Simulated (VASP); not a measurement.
Output of a VASP run:

OSZICAR:
```
...
DAV:  10    -0.376386414075E+02   -0.24296E-06   -0.21258E-06  1952   0.121E-02
   3 F= -.32970109E+02 E0= -.32970109E+02  d E =-.135694E+00
       N       E                     dE             d eps       ncg     rms          rms(c)
DAV:   1    -0.376343837092E+02    0.42575E-02   -0.11198E-02  3240   0.159E+00    0.189E-01
DAV:   2    -0.376337553002E+02    0.62841E-03   -0.23064E-03  3088   0.908E-01    0.799E-02
DAV:   3    -0.376336374298E+02    0.11787E-03   -0.12779E-04  3467   0.159E-01    0.375E-02
DAV:   4    -0.376336039505E+02    0.33479E-04   -0.50846E-05  3304   0.504E-02    0.105E-02
DAV:   5    -0.376336034022E+02    0.54827E-06   -0.36525E-06  2524   0.220E-02
   4 F= -.32970073E+02 E0= -.32970073E+02  d E =-.135659E+00
       N       E                     dE             d eps       ncg     rms          rms(c)
DAV:   1    -0.376549670211E+02   -0.21363E-01   -0.12380E-01  3303   0.474E+00    0.554E-01
DAV:   2    -0.376500172782E+02    0.49497E-02   -0.20991E-02  3181   0.256E+00    0.224E-01
DAV:   3    -0.376491658028E+02    0.85148E-03   -0.21416E-03  3435   0.497E-01    0.105E-01
DAV:   4    -0.376488737708E+02    0.29203E-03   -0.34454E-04  3229   0.130E-01    0.296E-02
DAV:   5    -0.376488616512E+02    0.12120E-04   -0.34383E-05  3366   0.640E-02    0.172E-02
DAV:   6    -0.376488580236E+02    0.36276E-05   -0.11924E-05  2886   0.248E-02    0.663E-03
DAV:   7    -0.376488575864E+02    0.43723E-06   -0.57768E-07  1509   0.131E-02
   5 F= -.32970795E+02 E0= -.32970795E+02  d E =-.721646E-03
       N       E                     dE             d eps       ncg     rms          rms(c)
DAV:   1    -0.376464430045E+02    0.24150E-02   -0.40066E-03  3303   0.846E-01    0.100E-01
DAV:   2    -0.376462811332E+02    0.16187E-03   -0.68842E-04  3178   0.467E-01    0.405E-02
DAV:   3    -0.376462541944E+02    0.26939E-04   -0.68863E-05  3457   0.908E-02    0.190E-02
DAV:   4    -0.376462455074E+02    0.86870E-05   -0.11220E-05  3204   0.233E-02    0.541E-03
DAV:   5    -0.376462454381E+02    0.69289E-07   -0.86870E-07  1425   0.116E-02
   6 F= -.32970803E+02 E0= -.32970803E+02  d E =-.729572E-03
       N       E                     dE             d eps       ncg     rms          rms(c)
DAV:   1    -0.376473250051E+02   -0.10795E-02   -0.63064E-04  3314   0.338E-01    0.398E-02
DAV:   2    -0.376472998149E+02    0.25190E-04   -0.10920E-04  3167   0.185E-01    0.163E-02
DAV:   3    -0.376472950276E+02    0.47873E-05   -0.10543E-05  3378   0.359E-02    0.759E-03
DAV:   4    -0.376472931513E+02    0.18763E-05   -0.12712E-06  1399   0.949E-03    0.176E-03
DAV:   5    -0.376472929923E+02    0.15901E-06   -0.56605E-07  1314   0.773E-03
   7 F= -.32970804E+02 E0= -.32970804E+02  d E =-.730214E-03
       N       E                     dE             d eps       ncg     rms          rms(c)
DAV:   1    -0.376413681101E+02    0.59250E-02   -0.65413E-02  3200   0.279E+00    0.346E-01
DAV:   2    -0.376395587526E+02    0.18094E-02   -0.10082E-02  3177   0.162E+00    0.158E-01
DAV:   3    -0.376392248234E+02    0.33393E-03   -0.91745E-04  3401   0.366E-01    0.767E-02
DAV:   4    -0.376391174215E+02    0.10740E-03   -0.24108E-04  3349   0.112E-01    0.232E-02
DAV:   5    -0.376391141973E+02    0.32243E-05   -0.28049E-05  3159   0.541E-02    0.140E-02
DAV:   6    -0.376391140581E+02    0.13919E-06   -0.60418E-06  2615   0.190E-02
   8 F= -.32971286E+02 E0= -.32971286E+02  d E =-.482047E-03
```

File OUTCAR:
```
------------------------ aborting loop because EDIFF is reached ----------------------------------------
  FORCE on cell =-STRESS in cart. coord.  units (eV):
  Direction    XX          YY          ZZ          XY          YZ          ZX
  --------------------------------------------------------------------------------------
  Total        4.6053711      4.6053711      4.6650291      0.0000000      0.0000000      0.0000000
  in kB       49.3309815     49.3309815     49.9700151      0.0000000      0.0000000      0.0000000
  external PRESSURE =      -0.4560073 kB  Pullay stress =      50.0000000 kB
  volume of cell :      149.57
      direct lattice vectors                 reciprocal lattice vectors
    -2.666496076  2.666496076  5.259125891     0.000000000  0.187511995  0.095072833
     2.666496076 -2.666496076  5.259125891     0.187511995  0.000000000  0.095072833
     2.666496076  2.666496076 -5.259125891     0.187511995  0.187511995  0.000000000
  FREE ENERGIE OF THE ION-ELECTRON SYSTEM (eV)
  ---------------------------------------------------
  free  energy   TOTEN  =       -37.6391140581 eV

  energy  without entropy=      -37.6391140581  energy(sigma->0) =      -37.63911406
  enthalpy is  TOTEN    =       -32.9712857006 eV   P V=        4.6678283574

 reached required accuracy - stopping structural energy minimisation
```
(Selected blocks of OUTCAR.)

File POSCAR:
```
ZnGeP2
1
   -2.7148511748     2.7148511748     5.3510809277
    2.7148511748    -2.7148511748     5.3510809277
    2.7148511748     2.7148511748    -5.3510809277
Zn Ge P
2 2 4
Direct
  0.0000000000   0.0000000000   0.0000000000
  0.7500000000   0.2500000000   0.5000000000
  0.5000000000   0.5000000000   0.0000000000
  0.2500000000   0.7500000000   0.5000000000
  0.8750000000   0.8728443708   0.4978443708
  0.1271556292   0.6250000000   0.0021556292
  0.3750000000   0.3771556292   0.5021556292
  0.6228443708   0.1250000000   0.9978443708
```

**Question.** Write an INCAR and KPOINTS that could have produced this output.

**Answer.** One answer among several that fit: the input of the run itself, PBEsol GGA, plane waves, VASP's PBE PAW potentials (set 64).

**KPOINTS**
```
Automatic mesh
0
Gamma
6 6 6
0 0 0
```

### INCAR
```
ALGO = Normal
LWAVE = .FALSE.
LASPH = .TRUE.
LCHARG = .FALSE.
ENCUT = 500   ! plane-wave cut-off (eV)
SIGMA = 0.05   ! width (eV)
EDIFF = 1E-6   ! SCF stop (eV)
LMAXMIX = 4   ! l cut-off of mixed one-centre charges
ISIF = 3   ! ions, shape and volume
PSTRESS = 50   ! kbar
EDIFFG = -0.02
ISMEAR = 0   ! Gaussian
IBRION = 2   ! conjugate gradients
PREC = Accurate
LREAL = .FALSE.   ! projection in real space or not
SYSTEM = ZnGeP2
GGA = PS
NSW = 40
NELM = 100   ! most electronic steps
```

POTCAR, in this order: Zn Ge_d P (PBE.64 set). Program: vasp_std.

Energy and stress use the plane-wave basis of the starting cell.

The compound is ZnGeP2 in the chalcopyrite structure. This run relaxes it under an external pressure of 5 GPa. Symmetry was kept, so distortions that lower it aren't found.
